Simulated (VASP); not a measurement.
Here is the system:

```
MgB2
1.0
    1.54107    -2.66921     0.00000
    1.54107     2.66921     0.00000
    0.00000     0.00000     3.50313
Mg B
1 2
Direct
  0.00000   0.00000   0.00000
  0.33333   0.66667   0.50000
  0.62920   0.37080   0.50000
```

These are PBE GGA, VASP's PBE PAW potentials (set 64) (plane waves; VASP 6.6.1) values and carry that method's errors. Numerical set-up: 600 eV cut-off, 10×10×8 Γ-centred mesh, first-order Methfessel-Paxton smearing of 0.10 eV, potentials Mg B.

Problem. What does the run give for the energy per atom (σ→0), pressure, largest force, band gap (on the k-mesh) with the smallest direct gap where there is one?

Solution. 
- band gap (on the k-mesh): none (metal, semimetal or under 0.01 eV)
- energy per atom (σ→0): -5.025 eV/atom
- pressure: 3.64 GPa
- largest force: 3.199 eV/Å

The absolute energy has meaning only against runs of the same code, potentials and settings.

The compound is MgB2 in the AlB2 type structure. This cell was strained or had an atom moved on purpose.
